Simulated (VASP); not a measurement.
```yaml
crystal:
  lattice:
    - [0.00000, 2.23390, 2.23390]
    - [2.23390, 0.00000, 2.23390]
    - [2.23390, 2.23390, 0.00000]
  atoms:
    - { symbol: Ta, position: [0.00000, 0.00000, 0.00000] }
    - { symbol: C, position: [0.50000, 0.50000, 0.50000] }
```

The numbers are results of r2SCAN meta-GGA, VASP's PBE PAW potentials (set 64) (plane waves; VASP), not measurements. Settings: 520 eV cut-off, 16×16×16 Γ-centred mesh, tetrahedra with Blöchl corrections, potentials Ta_pv C.

Question: Give the energies of bands 5 to 10 at the high-symmetry points, in eV from the Fermi level.

Answer: 
```json
[
 {"band": "5", "Γ": "-1.38", "X": "-5.02", "U": "-6.21", "L": "-9.12", "W": "-5.64"},
 {"band": "6", "Γ": "-1.38", "X": "-4.63", "U": "-5.26", "L": "-5.84", "W": "-5.31"},
 {"band": "7", "Γ": "-1.38", "X": "-2.04", "U": "-4.17", "L": "-5.84", "W": "-5.31"},
 {"band": "8", "Γ": "-0.65", "X": "-2.04", "U": "-0.64", "L": "2.76", "W": "1.64"},
 {"band": "9", "Γ": "-0.65", "X": "2.53", "U": "3.20", "L": "2.76", "W": "1.64"},
 {"band": "10", "Γ": "-0.65", "X": "4.13", "U": "4.07", "L": "3.83", "W": "4.15"}
]
```

It has no gap at this level: it comes out as a metal or semimetal.

The structure was generated: TaC was put into the rock salt type (Fm-3m), which need not be its known phase. It was relaxed first, which changed the volume by -41 %. The electron count is odd and the run is not spin-polarised, which forces a metal.
